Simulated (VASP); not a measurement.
# SrNiGe with PBEsol: from relaxation to properties, part 4 of 7

How well does PBEsol reproduce what experiment finds for SrNiGe? The cell is relaxed first, and properties follow on it. The start is a cell from a database of measured crystal structures.

VASP 6.6.1; PBEsol, spin-polarised from a ferromagnetic start; plane waves and PAW (Sr_sv, Ni, Ge_d).

Still holding for the runs below: The k-mesh is coarse for a metal.

So far. Step 3 (Second relaxation): It ends with a largest force of 0.008 eV/Å and a pressure of -0.02 GPa. The volume moved by only 0.06 %, so the volume is settled. Step 4 (Single point with fields (PBEsol)): In this run the pressure is 0.03 GPa, small enough to go on.

### Step 5. Bands along the symmetry lines (PBEsol)

Levels along the symmetry lines show where the bands peak and cross; KPOINTS_OPT computes them in the converged potential.

File INCAR:

```
SYSTEM = SrNiGe
PREC = Accurate
ENCUT = 410
EDIFF = 1E-06
NELM = 100
ISMEAR = 1
SIGMA = 0.2
LREAL = .FALSE.
ALGO = Normal
GGA = PS
NBANDS = 109
ISPIN = 2
MAGMOM = 0 0 0 0 1 1 1 1 0 0 0 0
LASPH = .TRUE.
LMAXMIX = 4
LORBIT = 11
LWAVE = .FALSE.
LCHARG = .FALSE.
KPAR = 4
NCORE = 2
```

File POSCAR:

```
SrNiGe
1.0
    5.6173351427      0.0000000000      0.0000000000
    0.0000000000      4.1364426300      0.0000000000
    0.0000000000      0.0000000000     11.2449437204
Sr Ni Ge
4 4 4
Direct
    0.1180742429      0.2500000000      0.3567331935
    0.3819257571      0.7500000000      0.8567331935
    0.6180742429      0.2500000000      0.1432668065
    0.8819257571      0.7500000000      0.6432668065
    0.0978332511      0.2500000000      0.0452422609
    0.4021667489      0.7500000000      0.5452422609
    0.5978332511      0.2500000000      0.4547577391
    0.9021667489      0.7500000000      0.9547577391
    0.3636971001      0.2500000000      0.6296832395
    0.1363028999      0.7500000000      0.1296832395
    0.8636971001      0.2500000000      0.8703167605
    0.6363028999      0.7500000000      0.3703167605
```

File KPOINTS:

```
Automatic mesh
0
Gamma
4 6 2
0 0 0
```

File KPOINTS_OPT:

```
Line mode
12
Line-mode
Reciprocal
  0.00000000   0.00000000   0.00000000 GAMMA
  0.00000000  -0.50000000   0.00000000 X

  0.00000000  -0.50000000   0.00000000 X
 -0.50000000  -0.50000000   0.00000000 S

 -0.50000000  -0.50000000   0.00000000 S
 -0.50000000   0.00000000   0.00000000 Y

 -0.50000000   0.00000000   0.00000000 Y
  0.00000000   0.00000000   0.00000000 GAMMA

  0.00000000   0.00000000   0.00000000 GAMMA
  0.00000000   0.00000000  -0.50000000 Z

  0.00000000   0.00000000  -0.50000000 Z
  0.00000000  -0.50000000  -0.50000000 U

  0.00000000  -0.50000000  -0.50000000 U
 -0.50000000  -0.50000000  -0.50000000 R

 -0.50000000  -0.50000000  -0.50000000 R
 -0.50000000   0.00000000  -0.50000000 T

 -0.50000000   0.00000000  -0.50000000 T
  0.00000000   0.00000000  -0.50000000 Z

 -0.50000000   0.00000000   0.00000000 Y
 -0.50000000   0.00000000  -0.50000000 T

  0.00000000  -0.50000000  -0.50000000 U
  0.00000000  -0.50000000   0.00000000 X

 -0.50000000  -0.50000000   0.00000000 S
 -0.50000000  -0.50000000  -0.50000000 R
```

PAW data sets: Sr_sv, Ni and Ge_d (PBE family, release 64).

On the command line:

```sh
$ mpirun -np 8 vasp_std
```

Output:

```text
[... set-up lines as in an earlier step ...]
 entering main loop
       N       E                     dE             d eps       ncg     rms          rms(c)
DAV:   1     0.158405527873E+04    0.15841E+04   -0.45136E+04 13505   0.213E+03
DAV:   2     0.267703825778E+03   -0.13164E+04   -0.11761E+04 10464   0.688E+02
DAV:   3    -0.297818856600E+02   -0.29749E+03   -0.28316E+03 10871   0.195E+02
DAV:   4    -0.615450485021E+02   -0.31763E+02   -0.31156E+02 13401   0.650E+01
DAV:   5    -0.637650965903E+02   -0.22200E+01   -0.21790E+01 17264   0.143E+01    0.513E+01
DAV:   6    -0.824602712010E+02   -0.18695E+02   -0.90689E+01 15296   0.752E+01    0.465E+01
DAV:   7    -0.580279661555E+02    0.24432E+02   -0.58801E+01 13179   0.544E+01    0.188E+01
DAV:   8    -0.601147908288E+02   -0.20868E+01   -0.77432E+00 13512   0.127E+01    0.199E+01
DAV:   9    -0.583441253165E+02    0.17707E+01   -0.90808E+00 13518   0.215E+01    0.789E+00
DAV:  10    -0.583711146263E+02   -0.26989E-01   -0.72514E-01 12331   0.292E+00    0.705E+00
DAV:  11    -0.582041746571E+02    0.16694E+00   -0.64724E-02 16416   0.175E+00    0.496E+00
DAV:  12    -0.581130209859E+02    0.91154E-01   -0.54460E-02 15155   0.128E+00    0.326E+00
DAV:  13    -0.580764438615E+02    0.36577E-01   -0.21641E-02 16032   0.721E-01    0.224E+00
DAV:  14    -0.580586828635E+02    0.17761E-01   -0.67489E-03 16280   0.509E-01    0.158E+00
DAV:  15    -0.580459386654E+02    0.12744E-01   -0.82821E-03 14446   0.669E-01    0.661E-01
DAV:  16    -0.580439620424E+02    0.19766E-02   -0.58810E-03 15737   0.338E-01    0.175E-01
DAV:  17    -0.580440283000E+02   -0.66258E-04   -0.14946E-03 14555   0.924E-02    0.129E-01
DAV:  18    -0.580440244214E+02    0.38786E-05   -0.70852E-05 14322   0.340E-02    0.326E-02
DAV:  19    -0.580440292788E+02   -0.48574E-05   -0.30491E-05 11743   0.219E-02    0.181E-02
DAV:  20    -0.580440306414E+02   -0.13626E-05   -0.37337E-06  9863   0.118E-02    0.916E-03
DAV:  21    -0.580440311547E+02   -0.51329E-06   -0.16441E-06  8426   0.101E-02
   1 F= -.58044031E+02 E0= -.58043113E+02  d E =-.275541E-02  mag=    -0.0009
 Start KPOINTS_OPT (optional k-point list driver)
k-point batch [1-24\144]
       N       E                     dE             ncg
DAV:   1     0.100132746317E+05   -0.50828E+05    13483
DAV:   2    -0.209797894445E+05   -0.30993E+05    10464
DAV:   3    -0.279778469021E+05   -0.69981E+04    10981
DAV:   4    -0.287055396821E+05   -0.72769E+03    13318
DAV:   5    -0.287541003284E+05   -0.48561E+02    17576
DAV:   6    -0.287551286823E+05   -0.10284E+01    14416
DAV:   7    -0.287551492469E+05   -0.20565E-01    15457
DAV:   8    -0.287551499418E+05   -0.69489E-03    15144
DAV:   9    -0.287551499627E+05   -0.20896E-04    12316
DAV:  10    -0.287551499636E+05   -0.86609E-06     8552
[...]
k-point batch [121-144\144]
       N       E                     dE             ncg
DAV:   1     0.967755798146E+04   -0.73025E+05    13627
DAV:   2    -0.210891972563E+05   -0.30767E+05    10464
DAV:   3    -0.280341741560E+05   -0.69450E+04    11070
DAV:   4    -0.287547962157E+05   -0.72062E+03    13232
DAV:   5    -0.288005012740E+05   -0.45705E+02    17296
DAV:   6    -0.288015783681E+05   -0.10771E+01    14395
DAV:   7    -0.288015988566E+05   -0.20489E-01    15622
DAV:   8    -0.288015994890E+05   -0.63233E-03    15323
DAV:   9    -0.288015995082E+05   -0.19286E-04    12365
DAV:  10    -0.288015995091E+05   -0.81437E-06     8803
```

Wall time 12 min (8 MPI ranks of Intel Xeon Platinum 8488C (Sapphire Rapids), shared host); peak memory 6 GiB.

Parts of OUTCAR (step 5):

```text
   k-points           NKPTS =     24   k-points in BZ     NKDIM =     24   number of bands    NBANDS=    109

   NELECT =     136.0000    total number of electrons

 E-fermi :   4.7021

 spin component 1
 k-point     1 :       0.0000    0.0000    0.0000
  band No.  band energies     occupation
    ...
     63       3.5133      1.00000
     64       3.6156      1.00000
     65       4.1416      1.00027
     66       4.1710      1.00056
     67       4.3421      1.01444
     68       4.8952     -0.02121
     69       5.2411     -0.00046
     70       5.3272     -0.00005
     71       5.6547     -0.00000
     72       5.8842     -0.00000
    ...

 k-point     2 :       0.2500    0.0000    0.0000
  band No.  band energies     occupation
    ...
     64       3.5274      1.00000
     65       4.0952      1.00008
     66       4.2286      1.00205
     67       4.4495      1.03524
     68       4.6461      0.72700
     69       5.4605     -0.00000
     70       5.6616     -0.00000
     71       5.9775     -0.00000
     72       6.4395     -0.00000
     73       6.4841     -0.00000
    ...

  Total        0.0488966      0.0485365      0.0621852     -0.0000000      0.0000000      0.0000000
  in kB        0.2998294      0.2976215      0.3813143     -0.0000000      0.0000000      0.0000000
  external PRESSURE =       0.3262551 kB  Pullay stress =       0.0000000 kB

 POSITION                                       TOTAL-FORCE (eV/Angst)
 -----------------------------------------------------------------------------------
      0.66326      1.03411      4.01144        -0.007343      0.000000     -0.000641
      2.14540      3.10233      9.63392         0.007343     -0.000000     -0.000641
      3.47193      1.03411      1.61103        -0.007343      0.000000      0.000641
      4.95407      3.10233      7.23350         0.007343      0.000000      0.000641
      0.54956      1.03411      0.50875         0.000170     -0.000000      0.002527
      2.25911      3.10233      6.13122        -0.000170     -0.000000      0.002527
      3.35823      1.03411      5.11373         0.000170      0.000000     -0.002527
      5.06777      3.10233     10.73620        -0.000170      0.000000     -0.002527
      2.04301      1.03411      7.08075         0.008116     -0.000000      0.001863
      0.76566      3.10233      1.45828        -0.008116     -0.000000      0.001863
      4.85168      1.03411      9.78666         0.008116      0.000000     -0.001863
      3.57433      3.10233      4.16419        -0.008116      0.000000     -0.001863
 -----------------------------------------------------------------------------------
    total drift:                                0.000000      0.000000     -0.000000

  FREE ENERGIE OF THE ION-ELECTRON SYSTEM (eV)
  ---------------------------------------------------
  free  energy   TOTEN  =       -58.0440311547 eV

  energy  without entropy=      -58.0412757436  energy(sigma->0) =      -58.04311268

 magnetization (x)
# of ion       s       p       d       tot
------------------------------------------
    1       -0.000  -0.000  -0.000  -0.000
    2       -0.000  -0.000  -0.000  -0.000
    3       -0.000  -0.000  -0.000  -0.000
    4       -0.000  -0.000  -0.000  -0.000
    5       -0.000   0.000  -0.000  -0.000
    6       -0.000   0.000  -0.000  -0.000
    7       -0.000   0.000  -0.000  -0.000
    8       -0.000   0.000  -0.000  -0.000
    9        0.000  -0.000  -0.000  -0.000
   10        0.000  -0.000  -0.000  -0.000
   11        0.000  -0.000  -0.000  -0.000
   12        0.000  -0.000  -0.000  -0.000
--------------------------------------------------
tot         -0.000  -0.000  -0.000  -0.000

[... 8 parts as in an earlier step ...]

[... 13 further parts left out ...]
```

Spin-orbit coupling is off here; it would split degenerate levels.

This step gave:

| Quantity | Value |
| --- | --- |
| SCF cycles | 21 |
| bands | 109 |
| pressure | 0.03263 GPa |

Both spin channels agree. Electronic bands along the path, in eV, zero at the Fermi level; # counts the bands kept:

| point | #29 | #30 | #31 | #32 | #33 | #34 | #35 | #36 |
| --- | --- | --- | --- | --- | --- | --- | --- | --- |
| Γ | -0.56 | -0.53 | -0.36 | 0.19 | 0.54 | 0.63 | 0.95 | 1.18 |
| 0.45 of the way | -0.71 | -0.70 | -0.41 | -0.38 | 0.42 | 0.59 | 0.65 | 0.89 |
| X | -1.02 | -1.02 | -0.50 | -0.50 | 0.22 | 0.22 | 0.65 | 0.65 |
| 0.55 of the way | -0.93 | -0.93 | -0.61 | -0.61 | 0.38 | 0.38 | 0.38 | 0.38 |
| S | -0.85 | -0.85 | -0.85 | -0.85 | 0.41 | 0.41 | 0.41 | 0.41 |
| 0.45 of the way | -0.74 | -0.74 | -0.41 | -0.41 | 0.10 | 0.10 | 1.33 | 1.33 |
| Y | -0.62 | -0.62 | -0.31 | -0.31 | 1.46 | 1.46 | 1.83 | 1.83 |
| 0.45 of the way | -0.61 | -0.49 | -0.25 | -0.10 | 0.83 | 1.04 | 1.36 | 1.78 |
| Γ | -0.56 | -0.53 | -0.36 | 0.19 | 0.54 | 0.63 | 0.95 | 1.18 |
| 0.55 of the way | -0.51 | -0.50 | -0.39 | -0.10 | 0.45 | 0.59 | 0.96 | 1.31 |
| Z | -0.44 | -0.44 | -0.36 | -0.36 | 0.37 | 0.37 | 1.34 | 1.34 |
| 0.55 of the way | -0.59 | -0.59 | -0.32 | -0.32 | 0.11 | 0.11 | 0.60 | 0.60 |
| U | -1.03 | -1.03 | -0.51 | -0.51 | 0.32 | 0.32 | 0.75 | 0.75 |
| 0.45 of the way | -0.95 | -0.95 | -0.56 | -0.56 | 0.22 | 0.22 | 0.44 | 0.44 |
| R | -0.84 | -0.84 | -0.84 | -0.84 | 0.18 | 0.18 | 0.18 | 0.18 |
| 0.45 of the way | -0.95 | -0.95 | -0.19 | -0.19 | 0.52 | 0.52 | 0.62 | 0.62 |
| T | -0.61 | -0.61 | 0.19 | 0.19 | 1.20 | 1.20 | 1.63 | 1.63 |
| 0.45 of the way | -0.55 | -0.55 | -0.04 | -0.04 | 1.04 | 1.04 | 1.46 | 1.46 |
| Z | -0.44 | -0.44 | -0.36 | -0.36 | 0.37 | 0.37 | 1.34 | 1.34 |
| jump to Y | -0.62 | -0.62 | -0.31 | -0.31 | 1.46 | 1.46 | 1.83 | 1.83 |
| 0.45 of the way | -0.61 | -0.61 | -0.11 | -0.11 | 1.42 | 1.42 | 1.74 | 1.74 |
| T | -0.61 | -0.61 | 0.19 | 0.19 | 1.20 | 1.20 | 1.63 | 1.63 |
| jump to U | -1.03 | -1.03 | -0.51 | -0.51 | 0.32 | 0.32 | 0.75 | 0.75 |
| 0.55 of the way | -1.02 | -1.02 | -0.50 | -0.50 | 0.26 | 0.26 | 0.69 | 0.69 |
| X | -1.02 | -1.02 | -0.50 | -0.50 | 0.22 | 0.22 | 0.65 | 0.65 |
| jump to S | -0.85 | -0.85 | -0.85 | -0.85 | 0.41 | 0.41 | 0.41 | 0.41 |

Of the projections kept (Sr, Ni, Ge), the largest for each band there; the rest of the weight can lie on other orbitals:

| point | #29 | #30 | #31 | #32 | #33 | #34 | #35 | #36 |
| --- | --- | --- | --- | --- | --- | --- | --- | --- |
| Γ | Ni 0.80 | Ni 0.64 | Ni 0.65 | Ni 0.64 | Sr 0.47 | Ni 0.44 | Sr 0.41 | Sr 0.56 |
| X | Ni 0.72 | Ni 0.72 | Ni 0.77 | Ni 0.77 | Ge 0.45 | Ge 0.45 | Ni 0.61 | Ni 0.61 |
| S | Ni 0.74 | Ni 0.74 | Ni 0.74 | Ni 0.74 | Ni 0.62 | Ni 0.62 | Ni 0.62 | Ni 0.62 |
| Y | Ni 0.72 | Ni 0.72 | Ni 0.75 | Ni 0.75 | Sr 0.48 | Sr 0.48 | Ni 0.55 | Ni 0.55 |
| Γ | Ni 0.80 | Ni 0.64 | Ni 0.65 | Ni 0.64 | Sr 0.47 | Ni 0.44 | Sr 0.41 | Sr 0.56 |
| Z | Ni 0.64 | Ni 0.64 | Ni 0.74 | Ni 0.74 | Ni 0.49 | Ni 0.49 | Sr 0.45 | Sr 0.45 |

There is no gap at this level.

(Continued in part 5 of 7.)

[Lines on the potential files, build, host, timing and source positions are cut from VASP's logs without a mark.]

[Logs are printed without paths, hosts, clocks, repeated set-up lines and the standing remarks that a program may print on its own settings, such as how far it seeks lower states.]

[Hosts, paths, dates, database ids (printed as entryN), source tags and the programs' standing remarks are cut or masked in the printed files.]

[A measured line is paired with the nearest computed mode of its activity, which favours agreement.]

[In band tables of VASP the shares of atoms and orbitals are scaled to a sum of 1 inside the atoms' spheres.]
